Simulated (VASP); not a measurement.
These are PBE GGA with D3 dispersion (Becke-Johnson damping), VASP's PBE PAW potentials (set 64) (plane waves; VASP) values and carry that method's errors.

Input for VASP

POSCAR:
```
MoTe2 on Ti
1.0
  6.0968190000   0.0000000000   0.0000000000
 -3.0484090000   5.2800000000   0.0000000000
  0.0000000000   0.0000000000  28.5216800000
Ti Te Mo
16 6 3
direct
  0.3333330000   0.1666670000   0.2860631307
  0.3333330000   0.1666670000   0.4340421315
  0.1831824756   0.3512361501   0.3570721859
  0.2008234973   0.3619401151   0.5066099696
  0.3274000117   0.6734036706   0.2848829141
  0.3405543080   0.7026917151   0.4353707644
  0.1487638499   0.8319453255   0.3570721859
  0.1380598849   0.8388823822   0.5066099696
  0.8460026589   0.1725999883   0.2848829141
  0.8621364071   0.1594456920   0.4353707644
  0.6680546745   0.3168175244   0.3570721859
  0.6611176178   0.2991765027   0.5066099696
  0.8265963294   0.6539973411   0.2848829141
  0.7973082849   0.6378635929   0.4353707644
  0.6666670000   0.8333330000   0.3555264031
  0.6666670000   0.8333330000   0.5093332048
  0.6658799713   0.5026882649   0.7197472523
  0.6668130097   0.5078912072   0.5917288455
  0.9973117351   0.1631917064   0.7197472523
  0.9921087928   0.1589218026   0.5917288455
  0.3368082936   0.8341200287   0.7197472523
  0.3410781974   0.8331869903   0.5917288455
  0.6676534421   0.1736095645   0.6567597781
  0.0059561224   0.8323465579   0.6567597781
  0.3263904355   0.4940438776   0.6567597781
```

### INCAR
```
LASPH = .TRUE.   # aspherical one-centre terms
NELMIN = 4
LREAL = Auto
SIGMA = 0.1   # width (eV)
LMAXMIX = 4   # l cut-off of mixed one-centre charges
ISMEAR = 1
LCHARG = .FALSE.
DIPOL = 0.5 0.5 0.5
EDIFF = 1E-6   # SCF stop (eV)
SYSTEM = MoTe2 on Ti
IDIPOL = 3
GGA = PE   # PBE
LVHAR = .TRUE.
SYMPREC = 1E-4
ALGO = Normal
PREC = Normal
ENCUT = 350   # plane-wave cut-off (eV)
LORBIT = 11   # lm-projected
NELM = 100   # most electronic steps
IVDW = 12
LDIPOL = .TRUE.
LWAVE = .FALSE.
```

KPOINTS:
```
Regular mesh
0
Gamma
5 5 1
```

POTCAR, in this order: Ti Te Mo (PBE.64 set). Program: vasp_std. Read from the step before: WAVECAR.

The resulting files:

File OSZICAR:
```
       N       E                     dE             d eps       ncg     rms          rms(c)
DAV:   1    -0.172201657064E+03   -0.17220E+03   -0.11397E-02  1080   0.233E-01    0.294E-01
DAV:   2    -0.172692349030E+03   -0.49069E+00   -0.30263E+00  1272   0.367E+00    0.501E+00
DAV:   3    -0.172198834826E+03    0.49351E+00   -0.28341E+00  1304   0.374E+00    0.534E-01
DAV:   4    -0.172199701916E+03   -0.86709E-03   -0.94116E-02  1096   0.735E-01    0.132E-01
DAV:   5    -0.172200037016E+03   -0.33510E-03   -0.91615E-03  1112   0.285E-01    0.107E-01
DAV:   6    -0.172199888230E+03    0.14879E-03   -0.23806E-03  1104   0.174E-01    0.499E-02
DAV:   7    -0.172199913291E+03   -0.25061E-04   -0.97456E-04  1048   0.826E-02    0.522E-02
DAV:   8    -0.172199865873E+03    0.47418E-04   -0.35480E-04  1040   0.494E-02    0.137E-02
DAV:   9    -0.172199866362E+03   -0.48899E-06   -0.32408E-05  1080   0.181E-02    0.112E-02
DAV:  10    -0.172199865853E+03    0.50851E-06   -0.13935E-05   960   0.107E-02    0.793E-03
DAV:  11    -0.172199866546E+03   -0.69258E-06   -0.88882E-06   896   0.913E-03
   1 F= -.18492133E+03 E0= -.18492214E+03  d E =0.243727E-02
```

OUTCAR:
```
------------------------ aborting loop because EDIFF is reached ----------------------------------------
 Edisp (eV)  -12.72146
  FORCE on cell =-STRESS in cart. coord.  units (eV):
  Direction    XX          YY          ZZ          XY          YZ          ZX
  --------------------------------------------------------------------------------------
  Total     -20.32122   -20.32122    -0.28916    -0.00000     0.00000    -0.00000
  in kB     -35.46076   -35.46075    -0.50459    -0.00000     0.00000    -0.00000
  external pressure =      -23.81 kB  Pullay stress =        0.00 kB
  volume of cell :      918.15
      direct lattice vectors                 reciprocal lattice vectors
     6.096819000  0.000000000  0.000000000     0.164019959  0.094696954  0.000000000
    -3.048409000  5.280000000  0.000000000     0.000000000  0.189393939  0.000000000
     0.000000000  0.000000000 28.521680000     0.000000000  0.000000000  0.035061048
 POSITION                                       TOTAL-FORCE (eV/Angst)
 -----------------------------------------------------------------------------------
      1.52420      0.88000      8.15900        -0.000000      0.000000     -0.010313
      1.52420      0.88000     12.37961        -0.000000      0.000000      0.013453
      0.04612      1.85453     10.18430         0.005858     -0.000327     -0.001935
      0.12104      1.91104     14.44937         0.001077      0.001973     -0.000875
     -0.05671      3.55557      8.12534         0.008238      0.007115      0.002123
     -0.06579      3.71021     12.41751         0.007160     -0.001903     -0.013859
     -1.62912      4.39267     10.18430        -0.002646      0.005237     -0.001935
     -1.71553      4.42930     14.44937        -0.002247     -0.000054     -0.000875
      4.63177      0.91133      8.12534         0.002043     -0.010692      0.002123
      4.77023      0.84187     12.41751        -0.005229     -0.005249     -0.013859
      3.10722      1.67280     10.18430        -0.003212     -0.004910     -0.001935
      3.11870      1.57965     14.44937         0.001170     -0.001919     -0.000875
      3.04596      3.45311      8.12534        -0.010281      0.003577      0.002123
      2.91658      3.36792     12.41751        -0.001932      0.007153     -0.013859
      1.52421      4.40000     10.14021        -0.000000      0.000000     -0.002514
      1.52421      4.40000     14.52704        -0.000000      0.000000     -0.021492
      2.52735      2.65419     20.52840        -0.005609      0.007053      0.011357
      2.51718      2.68167     16.87710         0.002432     -0.008109      0.013476
      5.58295      0.86165     20.52840        -0.003303     -0.008384      0.011357
      5.56425      0.83911     16.87710         0.005807      0.006161      0.013476
     -0.48928      4.40415     20.52840         0.008912      0.001331      0.011357
     -0.46040      4.39923     16.87710        -0.008239      0.001948      0.013476
      3.54133      0.91666     18.73189         0.002219      0.001301     -0.003332
     -2.50102      4.39479     18.73189         0.000017     -0.002572     -0.003332
      0.48390      2.60855     18.73189        -0.002236      0.001272     -0.003332
 -----------------------------------------------------------------------------------
    total drift:                                0.000025      0.000002      0.062952
  FREE ENERGIE OF THE ION-ELECTRON SYSTEM (eV)
  ---------------------------------------------------
  free  energy   TOTEN  =      -184.9213254139 eV

  energy  without entropy=     -184.9237626792  energy(sigma->0) =     -184.92213784

 total charge

# of ion       s       p       d       tot
------------------------------------------
    1        0.544   0.420   2.347   3.312
    2        0.565   0.617   2.417   3.599
    3        0.553   0.605   2.398   3.556
    4        0.512   0.515   2.423   3.450
    5        0.543   0.419   2.343   3.305
    6        0.544   0.598   2.381   3.523
    7        0.553   0.605   2.398   3.556
    8        0.512   0.515   2.423   3.450
    9        0.543   0.419   2.343   3.305
   10        0.544   0.598   2.381   3.523
   11        0.553   0.605   2.398   3.556
   12        0.512   0.515   2.423   3.450
   13        0.543   0.419   2.343   3.305
   14        0.544   0.598   2.381   3.523
   15        0.550   0.604   2.396   3.550
   16        0.512   0.479   2.460   3.451
   17        1.384   1.976   0.063   3.422
   18        1.358   2.000   0.094   3.453
   19        1.384   1.976   0.063   3.422
   20        1.358   2.000   0.094   3.453
   21        1.384   1.976   0.063   3.422
   22        1.358   2.000   0.094   3.453
   23        0.347   0.415   4.400   5.162
   24        0.347   0.415   4.400   5.162
   25        0.347   0.415   4.400   5.162
--------------------------------------------------
tot         17.892  21.707  51.927  91.526
```
(Selected blocks of OUTCAR.)

**OUTCAR**
```
 val. band max:        1.0067960497   @ k =   0.4000   0.2000   0.0000

 cond. band min:       1.0444044625   @ k =   0.4000   0.0000   0.0000


 Fermi energy:         1.0191151666

 k-point     1 :       0.0000    0.0000    0.0000
  band No.  band energies     occupation
      1     -12.9074      2.00000
      2     -11.8768      2.00000
      3     -10.6702      2.00000
      4     -10.6702      2.00000
      5     -10.0512      2.00000
      6     -10.0512      2.00000
      7      -5.6568      2.00000
      8      -4.9331      2.00000
      9      -4.6837      2.00000
     10      -4.6837      2.00000
     11      -4.5737      2.00000
     12      -4.4619      2.00000
     13      -4.0104      2.00000
     14      -3.7896      2.00000
     15      -3.6931      2.00000
     16      -3.6931      2.00000
     17      -3.4748      2.00000
     18      -3.2465      2.00000
     19      -3.2465      2.00000
     20      -2.6128      2.00000
     21      -2.0446      2.00000
     22      -2.0446      2.00000
     23      -1.7295      2.00000
     24      -1.5138      2.00000
     25      -1.5138      2.00000
     26      -1.3935      2.00000
     27      -1.3935      2.00000
     28      -1.3634      2.00000
     29      -1.2417      2.00000
     30      -1.1546      2.00000
     31      -1.1546      2.00000
     32      -1.1252      2.00000
     33      -1.0624      2.00000
     34      -1.0624      2.00000
     35      -1.0325      2.00000
     36      -0.8978      2.00000
     37      -0.8414      2.00000
     38      -0.8414      2.00000
     39      -0.6919      2.00000
     40      -0.6919      2.00000
     41      -0.4285      2.00000
     42      -0.3362      2.00000
     43      -0.1934      2.00000
     44      -0.1934      2.00000
     45      -0.0814      2.00000
     46      -0.0497      2.00000
     47       0.0902      2.00000
     48       0.0902      2.00000
     49       0.1815      2.00000
     50       0.3728      2.00000
     51       0.3728      2.00000
...
```

Unless said otherwise, spin-orbit coupling is left out, though it shifts the bands of the heavy elements here.

The cell is a stack of two materials, a 2H MoTe2 layer and a slab of hcp Ti, on one in-plane lattice. The Ti is stretched to fit, hence the large in-plane stress. The stack is a metal: the band maximum and minimum printed above are only the levels nearest the Fermi energy on this k-mesh, not the edges of a gap.
